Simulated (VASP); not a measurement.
These are AM05 GGA, VASP's PBE PAW potentials (set 64) (plane waves; VASP 6.6.1) values and carry that method's errors.

A VASP calculation is set up with these files.

### POSCAR
```
Cr
1
    2.7515744398     0.0000000000     0.0000000000
    0.0000000000     2.7515744398     0.0000000000
    0.0000000000     0.0000000000     2.7515744398
Cr
2
Direct
  0.0000000000   0.0000000000   0.0000000000
  0.5000000000   0.5000000000   0.5000000000
```

**INCAR**
```
ALGO  =  Normal
EDIFF  =  1E-7
ENCUT  =  520
GGA  =  AM
ISIF  =  2
ISMEAR  =  1
LASPH  =  .True.
LCHARG  =  .False.
LMAXMIX  =  4
LREAL  =  .False.
LWAVE  =  .False.
NELM  =  100
PREC  =  Accurate
SIGMA  =  0.1
SYSTEM  =  Cr
```

File KPOINTS:
```
Automatic mesh
0
Gamma
13 13 13
0 0 0
```

POTCAR, in this order: Cr_pv (PBE.64 set). Program: vasp_std.

The resulting files:

OUTCAR:
```
 ion  position               nearest neighbor table
   1  0.000  0.000  0.000-   2 2.38   2 2.38   2 2.38   2 2.38   2 2.38   2 2.38   2 2.38   2 2.38
  LATTYP: Found a simple cubic cell.
 ALAT       =     2.7515744398
 Subroutine PRICEL returns following result:
  LATTYP: Found a body centered cubic cell.
 ALAT       =     2.7515744398
 Subroutine GETGRP returns: Found 48 space group operations
The static configuration has the point symmetry O_h .
The dynamic configuration has the point symmetry O_h .
 Subroutine INISYM returns: Found 48 space group operations
 Subroutine IBZKPT returns following result:
 Found     84 irreducible k-points:

 Following reciprocal coordinates:
            Coordinates               Weight
  0.000000  0.000000  0.000000      1.000000
  0.076923  0.000000  0.000000      6.000000
  0.153846  0.000000  0.000000      6.000000
  0.230769  0.000000  0.000000      6.000000
  0.307692  0.000000  0.000000      6.000000
  0.384615  0.000000  0.000000      6.000000
  0.461538  0.000000  0.000000      6.000000
  0.076923  0.076923  0.000000     12.000000
  0.153846  0.076923  0.000000     24.000000
...
```

### OSZICAR
```
       N       E                     dE             d eps       ncg     rms          rms(c)
DAV:   1     0.228260418532E+03    0.22826E+03   -0.14287E+04  2688   0.188E+03
DAV:   2    -0.153586521428E+02   -0.24362E+03   -0.24182E+03  2808   0.506E+02
DAV:   3    -0.232166742602E+02   -0.78580E+01   -0.78185E+01  3360   0.105E+02
DAV:   4    -0.233308592313E+02   -0.11418E+00   -0.11163E+00  3248   0.123E+01
DAV:   5    -0.233334559482E+02   -0.25967E-02   -0.25968E-02  3592   0.143E+00    0.220E+01
DAV:   6    -0.200046488912E+02    0.33288E+01   -0.17028E+01  2800   0.519E+01    0.237E+00
DAV:   7    -0.199549766555E+02    0.49672E-01   -0.21716E-01  2856   0.497E+00    0.145E+00
DAV:   8    -0.199274720450E+02    0.27505E-01   -0.25214E-02  3480   0.235E+00    0.224E-01
DAV:   9    -0.199271409138E+02    0.33113E-03   -0.25316E-03  3008   0.491E-01    0.935E-02
DAV:  10    -0.199271617562E+02   -0.20842E-04   -0.10423E-04  3624   0.104E-01    0.283E-02
DAV:  11    -0.199271550092E+02    0.67470E-05   -0.41218E-05  2904   0.838E-02    0.241E-03
DAV:  12    -0.199271561374E+02   -0.11282E-05   -0.84250E-07  3424   0.108E-02    0.183E-03
DAV:  13    -0.199271560949E+02    0.42583E-07   -0.14351E-07  1536   0.453E-03
   1 F= -.19927156E+02 E0= -.19927180E+02  d E =0.712351E-04
```

OUTCAR:
```
------------------------ aborting loop because EDIFF is reached ----------------------------------------
  FORCE on cell =-STRESS in cart. coord.  units (eV):
  Direction    XX          YY          ZZ          XY          YZ          ZX
  --------------------------------------------------------------------------------------
  Total        2.6588621      2.6588621      2.6588621     -0.0000000      0.0000000     -0.0000000
  in kB      204.4855400    204.4855400    204.4855400     -0.0000000      0.0000000     -0.0000000
  external PRESSURE =     204.4855400 kB  Pullay stress =       0.0000000 kB
  volume of cell :       20.83
      direct lattice vectors                 reciprocal lattice vectors
     2.751574440  0.000000000  0.000000000     0.363428292  0.000000000  0.000000000
     0.000000000  2.751574440  0.000000000     0.000000000  0.363428292  0.000000000
     0.000000000  0.000000000  2.751574440     0.000000000  0.000000000  0.363428292
 POSITION                                       TOTAL-FORCE (eV/Angst)
 -----------------------------------------------------------------------------------
      0.00000      0.00000      0.00000         0.000000      0.000000      0.000000
      1.37579      1.37579      1.37579        -0.000000     -0.000000     -0.000000
 -----------------------------------------------------------------------------------
    total drift:                               -0.000000      0.000000      0.000000
  FREE ENERGIE OF THE ION-ELECTRON SYSTEM (eV)
  ---------------------------------------------------
  free  energy   TOTEN  =       -19.9271560949 eV

  energy  without entropy=      -19.9272273300  energy(sigma->0) =      -19.92717984
```
(Selected blocks of OUTCAR.)

### OUTCAR
```
 val. band max:       12.3194369479   @ k =   0.4615   0.3846   0.0769

 cond. band min:      12.3560810075   @ k =   0.3077   0.0769   0.0769


 Fermi energy:        12.3449593587

 k-point     1 :       0.0000    0.0000    0.0000
  band No.  band energies     occupation
      1     -30.8844      2.00000
      2     -30.8844      2.00000
      3     -30.8844      2.00000
      4     -30.0192      2.00000
      5     -30.0192      2.00000
      6     -30.0192      2.00000
      7       4.1269      2.00000
      8       7.3058      2.00000
      9       7.3058      2.00000
     10      11.3031      2.00000
     11      11.3031      2.00000
     12      11.3031      2.00000
     13      13.6006     -0.00000
     14      13.6006     -0.00000
     15      15.1968      0.00000
     16      15.1968      0.00000

 k-point     2 :       0.0769    0.0000    0.0000
  band No.  band energies     occupation
      1     -30.8862      2.00000
      2     -30.8711      2.00000
      3     -30.8711      2.00000
      4     -30.0471      2.00000
      5     -30.0310      2.00000
      6     -30.0310      2.00000
      7       4.2705      2.00000
      8       7.3812      2.00000
      9       7.3988      2.00000
     10      11.2957      2.00000
     11      11.2957      2.00000
     12      11.3533      2.00000
     13      13.4902     -0.00000
     14      13.6423     -0.00000
     15      14.9976      0.00000
     16      14.9976      0.00000

 k-point     3 :       0.1538    0.0000    0.0000
  band No.  band energies     occupation
      1     -30.8892      2.00000
      2     -30.8321      2.00000
      3     -30.8321      2.00000
      4     -30.1263      2.00000
      5     -30.0657      2.00000
      6     -30.0657      2.00000
      7       4.6895      2.00000
      8       7.6054      2.00000
      9       7.6570      2.00000
     10      11.2824      2.00000
     11      11.2824      2.00000
     12      11.5019      2.00000
     13      13.1688     -0.00000
...
```

The crystal is bcc Cr in its two-atom cubic cell, run as non-magnetic, though real Cr orders antiferromagnetically at low temperature. This cell is one point of a volume scan, at 0.94 of the reference volume. The run is not spin-polarised, so no magnetic state was tried.
